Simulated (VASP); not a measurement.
These are LDA (Ceperley-Alder, Perdew-Zunger), VASP's LDA PAW potentials (set 64) (plane waves; VASP 6.6.1) values and carry that method's errors.

Input for VASP

KPOINTS:
```
k-points along high-symmetry lines
10
Line-mode
Reciprocal
  0.000000   0.000000   0.000000 ! GAMMA
 -0.000000   0.500000   0.000000 ! M

 -0.000000   0.500000   0.000000 ! M
 -0.333333   0.666667   0.000000 ! K

 -0.333333   0.666667   0.000000 ! K
  0.000000   0.000000   0.000000 ! GAMMA

  0.000000   0.000000   0.000000 ! GAMMA
  0.000000   0.000000   0.500000 ! A

  0.000000   0.000000   0.500000 ! A
 -0.000000   0.500000   0.500000 ! L

 -0.000000   0.500000   0.500000 ! L
 -0.333333   0.666667   0.500000 ! H

 -0.333333   0.666667   0.500000 ! H
  0.000000   0.000000   0.500000 ! A

 -0.000000   0.500000   0.500000 ! L
 -0.000000   0.500000   0.000000 ! M

 -0.333333   0.666667   0.500000 ! H
 -0.333333   0.666667   0.000000 ! K
```

### INCAR
```
SIGMA=0.05   ! width (eV)
NELM=100
SYSTEM=Mg
LORBIT=11   ! lm-projected
LASPH=.TRUE.   ! aspherical one-centre terms
LREAL=.FALSE.   ! projection in real space or not
ICHARG=11
ALGO=Normal   ! blocked Davidson
LWAVE=.FALSE.
ENCUT=520   ! plane-wave cut-off (eV)
ISMEAR=0
PREC=Accurate
EDIFF=1E-7   ! SCF stop (eV)
LCHARG=.FALSE.
```

### POSCAR
```
Mg
1
    1.5719740124    -2.7227392831     0.0000000000
    1.5719740124     2.7227392831     0.0000000000
    0.0000000000     0.0000000000     5.0052750909
Mg
2
Direct
  0.3333330000   0.6666670000   0.2500000000
  0.6666670000   0.3333330000   0.7500000000
```

POTCAR, in this order: Mg (LDA.64 set). Program: vasp_std. Read from the step before: CHGCAR.

What VASP printed:

### OUTCAR
```
 ion  position               nearest neighbor table
   1  0.333  0.667  0.250-   2 3.09   2 3.09   2 3.09   2 3.09   2 3.09   2 3.09
   2  0.667  0.333  0.750-   1 3.09   1 3.09   1 3.09   1 3.09   1 3.09   1 3.09
  LATTYP: Found a hexagonal cell.
 ALAT       =     3.1439483932
 C/A-ratio  =     1.5920347489
 Subroutine PRICEL returns:
 Original cell was already a primitive cell.
 Subroutine GETGRP returns: Found 24 space group operations
The static configuration has the point symmetry D_3d.
 The point group associated with its full space group is D_6h.
The dynamic configuration has the point symmetry D_3d.
 Subroutine INISYM returns: Found 24 space group operations
   k-points           NKPTS =     90   k-points in BZ     NKDIM =     90   number of bands    NBANDS=      6
   number of dos      NEDOS =    301   number of ions     NIONS =      2
   total plane-waves  NPLWV =  23040
   dimension x,y,z NGX =    24 NGY =   24 NGZ =   40
   dimension x,y,z NGXF=    48 NGYF=   48 NGZF=   80
   ions per type =               2
   PREC   = accura    normal or accurate (medium, high low for compatibility)
   ISTART =      0    job   : 0-new  1-cont  2-samecut
   ICHARG =     11    charge: 1-file 2-atom 10-const
   ISPIN  =      1    spin polarized calculation?
   LNONCOLLINEAR =      F non collinear calculations
   LSORBIT =      F    spin-orbit coupling
   INIWAV =      1    electr: 0-lowe 1-rand  2-diag
   ENCUT  =  520.0 eV  38.22 Ry    6.18 a.u.   5.85  5.85  9.31*2*pi/ulx,y,z
   NELM   =    100;   NELMIN=  2; NELMDL= -5     # of ELM steps
   EDIFF  = 0.1E-06   stopping-criterion for ELM
   LREAL  =      F    real-space projection
   NLSPLINE    = F    spline interpolate recip. space projectors
   LMAXMIX     =    2 max onsite mixed and CHGCAR
   VOSKOWN=      0    Vosko Wilk Nusair interpolation
   EDIFFG = 0.1E-05   stopping-criterion for IOM
   NSW    =      0    number of steps for IOM
   NBLOCK =      1;   KBLOCK =      1    inner block; outer block
   IBRION =     -1    ionic relax: 0-MD 1-quasi-New 2-CG
   NFREE  =      0    steps in history (QN), initial steepest desc. (CG)
   ISIF   =      2    stress and relaxation
   ISYM   =      2    0-nonsym 1-usesym 2-fastsym
   TEIN   =    0.0    initial temperature
   TEBEG  =    0.0;   TEEND  =   0.0 temperature during run
   SMASS  =  -3.00    Nose mass-parameter (am)
   PSTRESS=    0.0 pullay stress
   NELECT =       4.0000    total number of electrons
   EFERMI =   0.00;   METHOD = LEGACY
   ISMEAR =     0;   SIGMA  =   0.05  broadening in eV -4-tet -1-fermi 0-gaus
   IALGO  =     38    algorithm
   LDIAG  =      T    sub-space diagonalisation (order eigenvalues)
   IMIX   =      4    mixing-type and parameters
     AMIX     =   0.40;   BMIX     =  1.00
     AMIX_MAG =   1.60;   BMIX_MAG =  1.00
     AMIN     =   0.10
   GGA     = CA    functional components
   VOSKOWN =     0    Vosko Wilk Nusair interpolation
   LHFCALC =     F    Hartree Fock is set to
   LHFONE  =     F    Hartree Fock one center treatment
   AEXX    =    0.0000 exact exchange contribution
   IVDW    =     0    specifies the selected vdW correction
   LEPSILON=     F    determine dielectric tensor
   LRPA    =     F    only Hartree local field effects (RPA)
  energy-cutoff  :      520.00
  volume of cell :       42.85
      direct lattice vectors                 reciprocal lattice vectors
     1.571974012 -2.722739283  0.000000000     0.318071416 -0.183638589  0.000000000
     1.571974012  2.722739283  0.000000000     0.318071416  0.183638589  0.000000000
     0.000000000  0.000000000  5.005275091     0.000000000  0.000000000  0.199789219
 k-point     1 :   0.0000 0.0000 0.0000  plane waves:    1117
 k-point     2 :   0.0000 0.0556 0.0000  plane waves:    1127
 k-point     3 :   0.0000 0.1111 0.0000  plane waves:    1136
 k-point     4 :   0.0000 0.1667 0.0000  plane waves:    1150
 k-point     5 :   0.0000 0.2222 0.0000  plane waves:    1152
 k-point     6 :   0.0000 0.2778 0.0000  plane waves:    1148
 k-point     7 :   0.0000 0.3333 0.0000  plane waves:    1156
 k-point     8 :   0.0000 0.3889 0.0000  plane waves:    1154
...
```

### OSZICAR
```
       N       E                     dE             d eps       ncg     rms          rms(c)
DAV:   1    -0.110989544174E-01   -0.11099E-01   -0.13143E+03  1080   0.469E+02
DAV:   2    -0.292905463802E+01   -0.29180E+01   -0.25947E+01  1554   0.283E+01
DAV:   3    -0.294986471654E+01   -0.20810E-01   -0.20794E-01  1560   0.298E+00
DAV:   4    -0.294989530399E+01   -0.30587E-04   -0.30586E-04  1434   0.947E-02
DAV:   5    -0.294989546745E+01   -0.16347E-06   -0.16379E-06  1536   0.547E-03
DAV:   6    -0.294989546893E+01   -0.14757E-08   -0.14291E-08  1482   0.397E-04
   1 F= -.29498955E+01 E0= -.29489714E+01  d E =-.184806E-02
```

### OUTCAR
```
 val. band max:        2.4357672787   @ k =  -0.0741   0.5370   0.5000

 cond. band min:       2.4668619290   @ k =  -0.1111   0.2222   0.0000



 k-point     1 :       0.0000    0.0000    0.0000
  band No.  band energies     occupation
      1      -4.3839      2.00000
      2       1.1823      2.00000
      3       1.7524      2.00000
      4      13.9224      0.00000
      5      13.9231      0.00000
      6      14.0622      0.00000

 k-point     2 :       0.0000    0.0556    0.0000
  band No.  band energies     occupation
      1      -4.3211      2.00000
      2       1.2388      2.00000
      3       1.8131      2.00000
      4      12.5000      0.00000
      5      13.1124      0.00000
      6      13.9530      0.00000

 k-point     3 :       0.0000    0.1111    0.0000
  band No.  band energies     occupation
      1      -4.1332      2.00000
      2       1.4087      2.00000
      3       1.9939      2.00000
      4      10.7596      0.00000
      5      12.3374      0.00000
      6      13.1908      0.00000

 k-point     4 :       0.0000    0.1667    0.0000
  band No.  band energies     occupation
      1      -3.8208      2.00000
      2       1.6919      2.00000
      3       2.2911      1.99997
      4       9.0541      0.00000
      5      11.6652      0.00000
      6      12.3479      0.00000

 k-point     5 :       0.0000    0.2222    0.0000
  band No.  band energies     occupation
      1      -3.3853      2.00000
      2       2.0888      2.00000
      3       2.6951      0.00000
      4       7.4375      0.00000
      5      11.0972      0.00000
      6      11.4851      0.00000

 k-point     6 :       0.0000    0.2778    0.0000
  band No.  band energies     occupation
      1      -2.8285      2.00000
      2       2.5996      0.00000
      3       3.1747      0.00000
      4       5.9514      0.00000
      5      10.5805      0.00000
      6      10.6335      0.00000

...
```

The density is held fixed in this step, so its total energy and stress have no physical meaning. Mg is a metal: the "val. band max" and "cond. band min" above are only the highest filled and lowest empty levels among the points of this path, not the edges of a gap. The occupations are also set from these points alone, so the Fermi level has to come from the self-consistent run on a regular mesh.

The compound is Mg in the hcp structure. It was relaxed first, which changed the volume by -8 %.
